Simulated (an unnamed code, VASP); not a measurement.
# WSO (2H-WOS 4 layers, 2H (AA')) in two plane-wave programs

Aim: how closely do two programs agree when they are given the same cell, functional and k mesh? The cell is taken from a series of runs on this material, whose earlier steps may have relaxed, scaled, displaced or heated it; both programs get it as it stands.

Program: the unnamed code. Level of theory: plane waves, with VASP 6.6.1 beside it; PBEsol with D3(BJ) and PBE, spin-orbit coupling. Results are calculated unless marked as measured.

**1. Set-up**

The cell holds 12 atoms: 4 S, 4 W and 4 O. Its edges and angles: a = 2.955 Å, b = 2.955 Å, c = 37.111 Å, α = 90.0°, β = 90.0°, γ = 120.0°. Vacuum lies along c.

**2. VASP: single point, PBEsol with D3(BJ)**

A single point takes one fixed geometry, so differences don't come from the geometry; what else differs is listed under the comparison.

Lines of VASP's logs that name or quote its potential files are left out.

The input, INCAR:

```
SYSTEM = WSO
PREC = Accurate
ENCUT = 520
EDIFF = 1E-06
NELM = 120
ISMEAR = -1
SIGMA = 0.02585
LREAL = .FALSE.
ALGO = Normal
GGA = PS
IVDW = 12
NBANDS = 48
LASPH = .TRUE.
LORBIT = 11
LWAVE = .FALSE.
LCHARG = .FALSE.
ISIF = 2
LDIPOL = .TRUE.
IDIPOL = 3
DIPOL = 0.5 0.5 0.502
LVHAR = .TRUE.
GGA_COMPAT = .FALSE.
NELMDL = -8
KPAR = 2
```

The input, POSCAR:

```
WSO
1.0
    2.9551627573      0.0000000000      0.0000000000
   -1.4775813787      2.5592460202      0.0000000000
    0.0000000000      0.0000000000     37.1113766605
S W O
4 4 4
Direct
    0.3333333333      0.6666666667      0.2425132348
    1.0000000000      0.0000000000      0.3892914847
    0.3333333333      0.6666666667      0.5356921294
    1.0000000000      0.0000000000      0.6823394351
    1.0000000000      0.0000000000      0.2865279898
    0.3333333333      0.6666666667      0.4331683754
    1.0000000000      0.0000000000      0.5795682401
    0.3333333333      0.6666666667      0.7262672939
    0.3333333333      0.6666666667      0.3180052108
    1.0000000000      0.0000000000      0.4646554169
    0.3333333333      0.6666666667      0.6110365904
    1.0000000000      0.0000000000      0.7574867652
```

The input, KPOINTS:

```
Automatic mesh
0
Gamma
18 18 1
0 0 0
```

PAW data sets: S, W and O (PBE family, release 64).

Started as:

```console
mpirun -np 2 vasp_std
```

Numbers of over 12 decimals in the logs are rounded to 6 here.

The program printed:

```text
[banner, memory and clock lines left out]
running    2 mpi-ranks, on    1 nodes
 distrk:  each k-point on    1 cores,    2 groups
 distr:  one band on    1 cores,    1 groups

 POSCAR found type information on POSCAR S W O
 POSCAR found :  3 types and      12 ions
|                                                                             |
|               ----> ADVICE to this user running VASP <----                  |
|                                                                             |
|     You enforced a specific xc type in the INCAR file but a different       |
|     [... a line on the potential file left out ...]
|     I HOPE YOU KNOW WHAT YOU ARE DOING!                                     |
|                                                                             |

 LDA part: xc-table for (Slater+PW92), standard interpolation
 POSCAR, INCAR and KPOINTS ok, starting setup
 FFT: planning ... GRIDC
 FFT: planning ... GRID_SOFT
 FFT: planning ... GRID
 WAVECAR not read
 entering main loop
       N       E                     dE             d eps       ncg     rms          rms(c)
DAV:   1     0.534976812526E+03    0.53498E+03   -0.32546E+04  3608   0.130E+03
DAV:   2    -0.562851787903E+02   -0.59126E+03   -0.56823E+03  4696   0.323E+02
DAV:   3    -0.118722927644E+03   -0.62438E+02   -0.61602E+02  4416   0.104E+02
DAV:   4    -0.120842644204E+03   -0.21197E+01   -0.21033E+01  4888   0.193E+01
DAV:   5    -0.120908703130E+03   -0.66059E-01   -0.65888E-01  4688   0.320E+00
DAV:   6    -0.120911095922E+03   -0.23928E-02   -0.23907E-02  5104   0.599E-01
DAV:   7    -0.120911179567E+03   -0.83645E-04   -0.83616E-04  4712   0.100E-01
DAV:   8    -0.120911183631E+03   -0.40644E-05   -0.40639E-05  4528   0.205E-02    0.698E+01
DAV:   9    -0.111150060239E+03    0.97611E+01   -0.54537E+01  4896   0.390E+01    0.293E+01
DAV:  10    -0.211126719884E+03   -0.99977E+02   -0.45939E+02  6008   0.535E+01    0.608E+01
DAV:  11    -0.104338278302E+03    0.10679E+03   -0.56073E+02  5288   0.403E+01    0.208E+01
DAV:  12    -0.110046585036E+03   -0.57083E+01   -0.71259E+01  4536   0.245E+01    0.615E+00
DAV:  13    -0.110088939160E+03   -0.42354E-01   -0.16032E+01  4800   0.124E+01    0.402E+00
DAV:  14    -0.110020274966E+03    0.68664E-01   -0.63884E-01  4696   0.465E+00    0.344E+00
[...]
DAV:  84    -0.109958111039E+03   -0.53747E-04   -0.12464E-05  4856   0.318E-02    0.162E-01
DAV:  85    -0.109958108391E+03    0.26481E-05   -0.25980E-06  3544   0.667E-03    0.162E-01
DAV:  86    -0.109958094866E+03    0.13525E-04   -0.50217E-07  2280   0.590E-03    0.159E-01
DAV:  87    -0.109958066837E+03    0.28029E-04   -0.32868E-06  4088   0.132E-02    0.153E-01
DAV:  88    -0.109958030800E+03    0.36038E-04   -0.79608E-06  4640   0.185E-02    0.142E-01
DAV:  89    -0.109957767895E+03    0.26290E-03   -0.84552E-04  4624   0.233E-01    0.191E-02
DAV:  90    -0.109957805484E+03   -0.37589E-04   -0.39245E-04  4232   0.748E-02    0.204E-02
DAV:  91    -0.109957805196E+03    0.28867E-06   -0.78042E-06  4944   0.150E-02
   1 F= -.11337484E+03 E0= -.11337333E+03  d E =-.302183E-02
```

From OUTCAR (step 2):

```text
ion  position               nearest neighbor table
   1  0.333  0.667  0.243-   5 2.36   5 2.36   5 2.36
   2  0.000  0.000  0.389-   6 2.36   6 2.36   6 2.36
   3  0.333  0.667  0.536-   7 2.36   7 2.36   7 2.36
   4  0.000  0.000  0.682-   8 2.36   8 2.36   8 2.36
   5  0.000  0.000  0.287-   9 2.07   9 2.07   9 2.07   1 2.36   1 2.36   1 2.36
   6  0.333  0.667  0.433-  10 2.07  10 2.07  10 2.07   2 2.36   2 2.36   2 2.36
   7  0.000  0.000  0.580-  11 2.07  11 2.07  11 2.07   3 2.36   3 2.36   3 2.36
   8  0.333  0.667  0.726-  12 2.06  12 2.06  12 2.06   4 2.36   4 2.36   4 2.36
   9  0.333  0.667  0.318-   5 2.07   5 2.07   5 2.07
  10  0.000  0.000  0.465-   6 2.07   6 2.07   6 2.07
  11  0.333  0.667  0.611-   7 2.07   7 2.07   7 2.07
  12  0.000  0.000  0.757-   8 2.06   8 2.06   8 2.06

  LATTYP: Found a hexagonal cell.
 ALAT       =     2.9551627573
 C/A-ratio  =    12.5581498240

 Subroutine GETGRP returns: Found  6 space group operations
 (whereof  6 operations were pure point group operations)

The static configuration has the point symmetry C_3v.

 Found     37 irreducible k-points:

   k-points           NKPTS =     37   k-points in BZ     NKDIM =     37   number of bands    NBANDS=     48

   dimension x,y,z NGX =    24 NGY =   24 NGZ =  280
   dimension x,y,z NGXF=    48 NGYF=   48 NGZF=  560

   ENCUT  =  520.0 eV  38.22 Ry    6.18 a.u.   5.49  5.49 69.00*2*pi/ulx,y,z

   NELECT =      72.0000    total number of electrons

 k-points in reciprocal lattice and weights: Automatic mesh
   0.00000000  0.00000000  0.00000000       0.003
   0.05555556 -0.00000000  0.00000000       0.019
   0.11111111 -0.00000000  0.00000000       0.019
   0.16666667 -0.00000000  0.00000000       0.019
   0.22222222 -0.00000000  0.00000000       0.019
   0.27777778 -0.00000000  0.00000000       0.019
   0.33333333 -0.00000000  0.00000000       0.019
   0.38888889 -0.00000000  0.00000000       0.019
   0.44444444 -0.00000000  0.00000000       0.019
[...]
0.33333333  0.27777778  0.00000000       0.037
   0.33333333  0.33333333  0.00000000       0.006

 dipolmoment           0.000000      0.000000      0.145995 electrons x Angstroem

 average (electrostatic) potential at core
       1 -91.7600       2 -91.1283       3 -90.5481       4 -89.8918       5 -45.6657
       6 -45.0787       7 -44.5033       8 -43.8538       9 -75.7123      10 -75.1207
      11 -74.5429      12 -73.8163

 E-fermi :   2.1991

 k-point     1 :       0.0000    0.0000    0.0000
  band No.  band energies     occupation
    ...
     31       0.1470      2.00000
     32       0.1470      2.00000
     33       0.3859      2.00000
     34       1.1106      2.00000
     35       1.6997      2.00000
     36       2.3890      0.00129
     37       2.8471      0.00000
     38       2.8471      0.00000
     39       3.4367      0.00000
     40       3.4367      0.00000
    ...

 k-point     2 :       0.0556   -0.0000    0.0000
  band No.  band energies     occupation
    ...
     31       0.0250      2.00000
     32       0.0925      2.00000
     33       0.3330      2.00000
     34       1.0255      2.00000
     35       1.6098      2.00000
     36       2.2990      0.04107
     37       2.8120      0.00000
     38       2.8578      0.00000
     39       3.4016      0.00000
     40       3.4160      0.00000
    ...

 k-point     3 :       0.1111   -0.0000    0.0000
  band No.  band energies     occupation
    ...
     32      -0.0392      2.00000
     33       0.1338      2.00000
     34       0.7676      2.00000
     35       1.3485      2.00000
     36       2.0509      1.99353
     37       2.7150      0.00000
     38       2.8570      0.00000
     39       3.1855      0.00000
     40       3.3812      0.00000
     41       3.4595      0.00000
    ...

 Edisp (eV)   -3.41703

  Total       0.06110     0.06110     0.41889    -0.00000    -0.00000    -0.00000
  in kB       0.34879     0.34879     2.39115    -0.00000    -0.00000    -0.00000
  external pressure =        1.03 kB  Pullay stress =        0.00 kB

  energy-cutoff  :      520.00
  volume of cell :      280.67
      direct lattice vectors                 reciprocal lattice vectors
     2.955162757  0.000000000  0.000000000     0.338390837  0.195370041  0.000000000
    -1.477581379  2.559246020  0.000000000     0.000000000  0.390740082  0.000000000
     0.000000000  0.000000000 37.111376660     0.000000000  0.000000000  0.026945915

 POSITION                                       TOTAL-FORCE (eV/Angst)
 -----------------------------------------------------------------------------------
     -0.00000      1.70616      9.00000        -0.000000     -0.000000     -0.006244
      0.00000      0.00000     14.44714         0.000000     -0.000000     -0.009693
     -0.00000      1.70616     19.88027        -0.000000     -0.000000     -0.009893
      0.00000      0.00000     25.32256        -0.000000     -0.000000     -0.008087
      0.00000      0.00000     10.63345        -0.000000      0.000000     -0.127858
     -0.00000      1.70616     16.07547        -0.000000     -0.000000     -0.131867
      0.00000      0.00000     21.50858        -0.000000     -0.000000     -0.130592
     -0.00000      1.70616     26.95278        -0.000000     -0.000000     -0.110686
     -0.00000      1.70616     11.80161         0.000000     -0.000000      0.138551
      0.00000      0.00000     17.24400        -0.000000     -0.000000      0.141127
     -0.00000      1.70616     22.67641         0.000000      0.000000      0.142556
      0.00000      0.00000     28.11138        -0.000000     -0.000000      0.112687
 -----------------------------------------------------------------------------------
    total drift:                                0.000000     -0.000000      0.000560

  FREE ENERGIE OF THE ION-ELECTRON SYSTEM (eV)
  ---------------------------------------------------
  free  energy   TOTEN  =      -113.3748379864 eV

  energy  without entropy=     -113.3718161576  energy(sigma->0) =     -113.37332707

 vacuum level on the upper side and lower side of the slab         8.768         5.276

 total charge
# of ion       s       p       d       tot
------------------------------------------
    1        1.360   2.370   0.000   3.729
    2        1.365   2.361   0.000   3.726
    3        1.365   2.361   0.000   3.725
    4        1.364   2.362   0.000   3.727
    5        0.580   0.812   4.352   5.744
    6        0.582   0.816   4.355   5.752
    7        0.582   0.816   4.355   5.753
    8        0.584   0.820   4.350   5.754
    9        1.571   3.407   0.000   4.979
   10        1.571   3.408   0.000   4.979
   11        1.572   3.407   0.000   4.978
   12        1.572   3.404   0.000   4.976
--------------------------------------------------
tot         14.067  26.344  17.412  57.823

[... 3 further parts left out ...]
```

This run has no spin polarisation, so a moment on W, if there is one, isn't seen.

(Continued in part 2 of 3.)

[Lines on the potential files, build, host, timing and source positions are cut from VASP's logs without a mark.]

[Logs are printed without paths, hosts, clocks, repeated set-up lines and the standing remarks that a program may print on its own settings, such as how far it seeks lower states.]

[Hosts, paths, dates, database ids (printed as entryN), source tags and the programs' standing remarks are cut or masked in the printed files.]

[VASP runs that did not converge can be left out without a line of their own.]
